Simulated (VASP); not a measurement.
These are PBEsol GGA, VASP's PBE PAW potentials (set 64) (plane waves; VASP 6.6.1) values and carry that method's errors.

A VASP calculation is set up with these files.

File KPOINTS:
```
Automatic mesh
0
Gamma
2 2 2
0 0 0
```

**INCAR**
```
ISIF=3
ALGO=Normal
LCHARG=.FALSE.
SYSTEM=ZnGeP2
NSW=50   # most ionic steps
IBRION=2   # conjugate gradients
LWAVE=.FALSE.
ISMEAR=1
LASPH=.TRUE.
ENCUT=240   # plane-wave cut-off (eV)
SIGMA=0.2
PREC=Accurate
GGA=PS
NELM=100   # most electronic steps
LMAXMIX=4
EDIFF=1E-6   # SCF stop (eV)
LREAL=.FALSE.   # projection in real space or not
EDIFFG=-0.01   # ionic stop
```

### POSCAR
```
ZnGeP2
1
   -2.7416490000     2.7416490000     5.4050010000
    2.7416490000    -2.7416490000     5.4050010000
    2.7416490000     2.7416490000    -5.4050010000
Zn Ge P
2 2 4
Direct
  0.7500000000   0.2500000000   0.5000000000
  0.0000000000   0.0000000000   0.0000000000
  0.2500000000   0.7500000000   0.5000000000
  0.5000000000   0.5000000000   0.0000000000
  0.1295600000   0.6250000000   0.0045600000
  0.3750000000   0.3795600000   0.5045600000
  0.6204400000   0.1250000000   0.9954400000
  0.8750000000   0.8704400000   0.4954400000
```

POTCAR, in this order: Zn Ge_d P (PBE.64 set). Program: vasp_std.

What VASP printed:

File OUTCAR:
```
 ion  position               nearest neighbor table
   1  0.750  0.250  0.500-   6 2.38   7 2.38   8 2.38   5 2.38
   2  0.000  0.000  0.000-   5 2.38   8 2.38   7 2.38   6 2.38
   3  0.250  0.750  0.500-   5 2.35   6 2.35   7 2.35   8 2.35
   4  0.500  0.500  0.000-   5 2.35   6 2.35   8 2.35   7 2.35
   5  0.130  0.625  0.005-   3 2.35   4 2.35   2 2.38   1 2.38
   6  0.375  0.380  0.505-   3 2.35   4 2.35   1 2.38   2 2.38
   7  0.620  0.125  0.995-   3 2.35   4 2.35   1 2.38   2 2.38
   8  0.875  0.870  0.495-   4 2.35   3 2.35   2 2.38   1 2.38
  LATTYP: Found a body centered tetragonal cell.
 ALAT       =     5.4832980000
 C/A-ratio  =     1.9714416397
 Subroutine PRICEL returns:
 Original cell was already a primitive cell.
 Subroutine GETGRP returns: Found  8 space group operations
The static configuration has the point symmetry S_4 .
 The point group associated with its full space group is D_2d.
The dynamic configuration has the point symmetry S_4 .
 Subroutine INISYM returns: Found  8 space group operations
 Subroutine IBZKPT returns following result:
 Found      4 irreducible k-points:

 Following reciprocal coordinates:
            Coordinates               Weight
  0.000000  0.000000  0.000000      1.000000
  0.500000 -0.000000  0.000000      4.000000
  0.500000  0.500000  0.000000      2.000000
  0.500000  0.500000  0.500000      1.000000
   k-points           NKPTS =      4   k-points in BZ     NKDIM =      4   number of bands    NBANDS=     43
   number of dos      NEDOS =    301   number of ions     NIONS =      8
   total plane-waves  NPLWV =  46656
   dimension x,y,z NGX =    36 NGY =   36 NGZ =   36
   dimension x,y,z NGXF=    72 NGYF=   72 NGZF=   72
   ions per type =               2   2   4
   PREC   = accura    normal or accurate (medium, high low for compatibility)
   ISTART =      0    job   : 0-new  1-cont  2-samecut
   ICHARG =      2    charge: 1-file 2-atom 10-const
   ISPIN  =      1    spin polarized calculation?
   LNONCOLLINEAR =      F non collinear calculations
   LSORBIT =      F    spin-orbit coupling
   INIWAV =      1    electr: 0-lowe 1-rand  2-diag
   ENCUT  =  240.0 eV  17.64 Ry    4.20 a.u.   8.40  8.40  8.40*2*pi/ulx,y,z
   NELM   =    100;   NELMIN=  2; NELMDL= -5     # of ELM steps
   EDIFF  = 0.1E-05   stopping-criterion for ELM
   LREAL  =      F    real-space projection
   NLSPLINE    = F    spline interpolate recip. space projectors
   LMAXMIX     =    4 max onsite mixed and CHGCAR
   VOSKOWN=      0    Vosko Wilk Nusair interpolation
   EDIFFG = -.1E-01   stopping-criterion for IOM
   NSW    =     50    number of steps for IOM
   NBLOCK =      1;   KBLOCK =     50    inner block; outer block
   IBRION =      2    ionic relax: 0-MD 1-quasi-New 2-CG
   NFREE  =      1    steps in history (QN), initial steepest desc. (CG)
   ISIF   =      3    stress and relaxation
   ISYM   =      2    0-nonsym 1-usesym 2-fastsym
   TEIN   =    0.0    initial temperature
   TEBEG  =    0.0;   TEEND  =   0.0 temperature during run
   SMASS  =  -3.00    Nose mass-parameter (am)
   PSTRESS=    0.0 pullay stress
   NELECT =      72.0000    total number of electrons
   EFERMI =   0.00;   METHOD = LEGACY
   ISMEAR =     1;   SIGMA  =   0.20  broadening in eV -4-tet -1-fermi 0-gaus
   IALGO  =     38    algorithm
   LDIAG  =      T    sub-space diagonalisation (order eigenvalues)
   IMIX   =      4    mixing-type and parameters
     AMIX     =   0.40;   BMIX     =  1.00
     AMIX_MAG =   1.60;   BMIX_MAG =  1.00
     AMIN     =   0.10
   GGA     = PS    functional components
   VOSKOWN =     0    Vosko Wilk Nusair interpolation
   LHFCALC =     F    Hartree Fock is set to
   LHFONE  =     F    Hartree Fock one center treatment
   AEXX    =    0.0000 exact exchange contribution
   IVDW    =     0    specifies the selected vdW correction
   LEPSILON=     F    determine dielectric tensor
...
```

File OSZICAR:
```
...
DAV:  12    -0.368432742098E+02   -0.25424E-04   -0.39434E-05   397   0.465E-02    0.210E-02
DAV:  13    -0.368432817772E+02   -0.75674E-05   -0.14971E-05   346   0.336E-02    0.460E-03
DAV:  14    -0.368432820397E+02   -0.26254E-06   -0.27727E-06   306   0.158E-02
   1 F= -.36843282E+02 E0= -.36844912E+02  d E =-.368433E+02
       N       E                     dE             d eps       ncg     rms          rms(c)
DAV:   1    -0.998386399602E+02   -0.62995E+02   -0.62196E+02   424   0.270E+02    0.747E+01
DAV:   2    -0.756782390579E+02    0.24160E+02   -0.89838E+02   387   0.474E+02    0.537E+01
DAV:   3    -0.445786817283E+02    0.31100E+02   -0.16287E+02   410   0.818E+01    0.157E+01
DAV:   4    -0.362249874893E+02    0.83537E+01   -0.22304E+01   426   0.610E+01    0.128E+01
DAV:   5    -0.352813834132E+02    0.94360E+00   -0.12007E+01   453   0.327E+01    0.747E+00
DAV:   6    -0.353611376838E+02   -0.79754E-01   -0.27665E+00   375   0.152E+01    0.635E+00
DAV:   7    -0.353574785689E+02    0.36591E-02   -0.15513E-01   392   0.252E+00    0.499E+00
DAV:   8    -0.353247567081E+02    0.32722E-01   -0.75533E-02   476   0.338E+00    0.253E+00
DAV:   9    -0.353163584354E+02    0.83983E-02   -0.26137E-02   434   0.151E+00    0.121E+00
DAV:  10    -0.353147097309E+02    0.16487E-02   -0.69184E-03   372   0.403E-01    0.583E-01
DAV:  11    -0.353139906151E+02    0.71912E-03   -0.18583E-03   413   0.197E-01    0.182E-01
DAV:  12    -0.353139257565E+02    0.64859E-04   -0.35553E-04   413   0.226E-01    0.112E-01
DAV:  13    -0.353139401930E+02   -0.14437E-04   -0.62374E-05   397   0.990E-02    0.640E-02
DAV:  14    -0.353139236286E+02    0.16564E-04   -0.34233E-05   370   0.781E-02    0.309E-02
DAV:  15    -0.353139204536E+02    0.31750E-05   -0.10856E-05   389   0.213E-02    0.316E-03
DAV:  16    -0.353139203116E+02    0.14200E-06   -0.85482E-07   190   0.861E-03
   2 F= -.35313920E+02 E0= -.35315720E+02  d E =0.152936E+01
       N       E                     dE             d eps       ncg     rms          rms(c)
DAV:   1    -0.563965048764E+02   -0.21083E+02   -0.32769E+02   429   0.288E+02    0.277E+01
DAV:   2    -0.417474859029E+02    0.14649E+02   -0.34317E+01   410   0.727E+01    0.137E+01
DAV:   3    -0.382061766688E+02    0.35413E+01   -0.67918E+00   421   0.299E+01    0.606E+00
DAV:   4    -0.375745808610E+02    0.63160E+00   -0.14845E+00   410   0.110E+01    0.190E+00
DAV:   5    -0.375114369097E+02    0.63144E-01   -0.29259E-01   413   0.814E+00    0.928E-01
DAV:   6    -0.375050270950E+02    0.64098E-02   -0.68850E-02   408   0.283E+00    0.294E-01
DAV:   7    -0.375052155241E+02   -0.18843E-03   -0.57586E-03   410   0.439E-01    0.136E-01
DAV:   8    -0.375052360600E+02   -0.20536E-04   -0.21973E-04   400   0.142E-01    0.390E-02
DAV:   9    -0.375052369284E+02   -0.86847E-06   -0.72007E-05   383   0.528E-02    0.105E-02
DAV:  10    -0.375052363207E+02    0.60774E-06   -0.55764E-06   383   0.386E-02
   3 F= -.37505236E+02 E0= -.37506896E+02  d E =-.661954E+00
       N       E                     dE             d eps       ncg     rms          rms(c)
DAV:   1    -0.375135184420E+02   -0.82815E-02   -0.10356E-01   421   0.416E+00    0.559E-01
DAV:   2    -0.375077722629E+02    0.57462E-02   -0.19514E-02   394   0.220E+00    0.240E-01
DAV:   3    -0.375066539743E+02    0.11183E-02   -0.11799E-03   431   0.375E-01    0.108E-01
DAV:   4    -0.375063707977E+02    0.28318E-03   -0.38140E-04   418   0.115E-01    0.330E-02
DAV:   5    -0.375063620920E+02    0.87057E-05   -0.33272E-05   402   0.606E-02    0.214E-02
DAV:   6    -0.375063606267E+02    0.14653E-05   -0.13296E-05   394   0.246E-02    0.482E-03
DAV:   7    -0.375063607390E+02   -0.11232E-06   -0.65707E-07   190   0.133E-02
   4 F= -.37506361E+02 E0= -.37508022E+02  d E =-.663079E+00
       N       E                     dE             d eps       ncg     rms          rms(c)
DAV:   1    -0.375086986214E+02   -0.23380E-02   -0.34672E-02   421   0.241E+00    0.325E-01
DAV:   2    -0.375067656514E+02    0.19330E-02   -0.65285E-03   391   0.127E+00    0.139E-01
DAV:   3    -0.375063890798E+02    0.37657E-03   -0.39736E-04   431   0.217E-01    0.627E-02
DAV:   4    -0.375062949487E+02    0.94131E-04   -0.12738E-04   418   0.663E-02    0.191E-02
DAV:   5    -0.375062924018E+02    0.25469E-05   -0.11172E-05   367   0.352E-02    0.124E-02
DAV:   6    -0.375062923856E+02    0.16198E-07   -0.45647E-06   315   0.145E-02
   5 F= -.37506292E+02 E0= -.37507954E+02  d E =-.663010E+00
       N       E                     dE             d eps       ncg     rms          rms(c)
DAV:   1    -0.375183711868E+02   -0.12079E-01   -0.31830E-01   364   0.303E+00    0.619E-01
DAV:   2    -0.375155622430E+02    0.28089E-02   -0.20195E-02   415   0.107E+00    0.365E-01
DAV:   3    -0.375135417507E+02    0.20205E-02   -0.19839E-03   434   0.489E-01    0.118E-01
DAV:   4    -0.375134113273E+02    0.13042E-03   -0.82145E-04   378   0.222E-01    0.245E-02
DAV:   5    -0.375134174728E+02   -0.61455E-05   -0.13228E-04   389   0.882E-02    0.147E-02
DAV:   6    -0.375134171271E+02    0.34567E-06   -0.70587E-06   388   0.215E-02
   6 F= -.37513417E+02 E0= -.37515148E+02  d E =-.712474E-02
       N       E                     dE             d eps       ncg     rms          rms(c)
DAV:   1    -0.375153105687E+02   -0.18931E-02   -0.67242E-02   364   0.140E+00    0.285E-01
DAV:   2    -0.375147191247E+02    0.59144E-03   -0.43146E-03   415   0.522E-01    0.168E-01
DAV:   3    -0.375142910025E+02    0.42812E-03   -0.41377E-04   474   0.235E-01    0.548E-02
DAV:   4    -0.375142620663E+02    0.28936E-04   -0.17645E-04   402   0.103E-01    0.112E-02
DAV:   5    -0.375142636438E+02   -0.15775E-05   -0.29788E-05   389   0.421E-02    0.671E-03
DAV:   6    -0.375142635884E+02    0.55397E-07   -0.11506E-06   219   0.868E-03
   7 F= -.37514264E+02 E0= -.37515977E+02  d E =-.797120E-02
       N       E                     dE             d eps       ncg     rms          rms(c)
DAV:   1    -0.375142694665E+02   -0.58227E-05   -0.27833E-04   367   0.900E-02    0.180E-02
DAV:   2    -0.375142671095E+02    0.23570E-05   -0.17578E-05   407   0.355E-02    0.107E-02
DAV:   3    -0.375142653956E+02    0.17138E-05   -0.13368E-06   233   0.157E-02    0.367E-03
DAV:   4    -0.375142653047E+02    0.90949E-07   -0.12284E-06   206   0.782E-03
   8 F= -.37514265E+02 E0= -.37515976E+02  d E =-.797292E-02
       N       E                     dE             d eps       ncg     rms          rms(c)
DAV:   1    -0.375207019426E+02   -0.64365E-02   -0.96946E-02   421   0.402E+00    0.539E-01
DAV:   2    -0.375154060548E+02    0.52959E-02   -0.18021E-02   391   0.211E+00    0.232E-01
DAV:   3    -0.375143719071E+02    0.10341E-02   -0.11960E-03   423   0.355E-01    0.104E-01
DAV:   4    -0.375141030859E+02    0.26882E-03   -0.33140E-04   407   0.106E-01    0.307E-02
DAV:   5    -0.375140927169E+02    0.10369E-04   -0.32640E-05   410   0.592E-02    0.193E-02
DAV:   6    -0.375140884509E+02    0.42661E-05   -0.11852E-05   394   0.216E-02    0.469E-03
DAV:   7    -0.375140883821E+02    0.68752E-07   -0.68208E-07   181   0.135E-02
   9 F= -.37514088E+02 E0= -.37515806E+02  d E =0.176923E-03
       N       E                     dE             d eps       ncg     rms          rms(c)
DAV:   1    -0.375169749811E+02   -0.28865E-02   -0.38091E-02   421   0.251E+00    0.340E-01
DAV:   2    -0.375148827674E+02    0.20922E-02   -0.72565E-03   391   0.134E+00    0.145E-01
DAV:   3    -0.375144803622E+02    0.40241E-03   -0.46490E-04   415   0.230E-01    0.658E-02
DAV:   4    -0.375143770612E+02    0.10330E-03   -0.13851E-04   407   0.693E-02    0.197E-02
DAV:   5    -0.375143746365E+02    0.24247E-05   -0.13426E-05   394   0.374E-02    0.127E-02
DAV:   6    -0.375143746569E+02   -0.20336E-07   -0.48419E-06   329   0.139E-02
  10 F= -.37514375E+02 E0= -.37516088E+02  d E =-.109352E-03
```

OUTCAR:
```
------------------------ aborting loop because EDIFF is reached ----------------------------------------
  FORCE on cell =-STRESS in cart. coord.  units (eV):
  Direction    XX          YY          ZZ          XY          YZ          ZX
  --------------------------------------------------------------------------------------
  Total       -0.0478181     -0.0478181      0.0356497      0.0000000     -0.0000000      0.0000000
  in kB       -0.5186648     -0.5186648      0.3866788      0.0000000     -0.0000000      0.0000000
  external PRESSURE =      -0.2168836 kB  Pullay stress =       0.0000000 kB
  volume of cell :      147.71
      direct lattice vectors                 reciprocal lattice vectors
    -2.665066942  2.665066942  5.199236370     0.000000000  0.187612548  0.096167969
     2.665066942 -2.665066942  5.199236370     0.187612548  0.000000000  0.096167969
     2.665066942  2.665066942 -5.199236370     0.187612548  0.187612548  0.000000000
  FREE ENERGIE OF THE ION-ELECTRON SYSTEM (eV)
  ---------------------------------------------------
  free  energy   TOTEN  =       -37.5143746569 eV

  energy  without entropy=      -37.5195161736  energy(sigma->0) =      -37.51608850

 reached required accuracy - stopping structural energy minimisation
```
(Selected blocks of OUTCAR.)

File CONTCAR:
```
ZnGeP2
   1.00000000000000
    -2.6650669419991471    2.6650669419991471    5.1992363702187472
     2.6650669419991471   -2.6650669419991471    5.1992363702187472
     2.6650669419991471    2.6650669419991471   -5.1992363702187472
  Zn              Ge              P
     2     2     4
Direct
     0.7500000000000000    0.2500000000000000    0.5000000000000000
     0.0000000000000000    1.0000000000000000    1.0000000000000000
     0.2500000000000000    0.7500000000000000    0.5000000000000000
     0.5000000000000000    0.5000000000000000    1.0000000000000000
     0.1270488364664513    0.6250000000000000    0.0020488364664513
     0.3750000000000000    0.3770488364664514    0.5020488364664515
     0.6229511635335485    0.1250000000000000    0.9979511635335485
     0.8750000000000000    0.8729511635335485    0.4979511635335486
```

At this cut-off the stress carries a Pulay error, which pulls relaxed volumes low.  Energy and stress use the plane-wave basis of the starting cell.

The structure comes from a computed database's ZnGeP2 entry; how it stands against other phases isn't given here. This run relaxes it. Symmetry was kept, so distortions that lower it aren't found. The k-mesh is coarse (spacing up to 0.83 per Å, 2π included), so the numbers may not be converged in it. The run is one of a series of settings (EDIFFG = -0.01, ENCUT = 240, IBRION = 2, ISIF = 3, ISMEAR = 1, NSW = 50, SIGMA = 0.2, KPOINTS 2×2×2 Γ-centred mesh against the base run), some of them coarse on purpose.
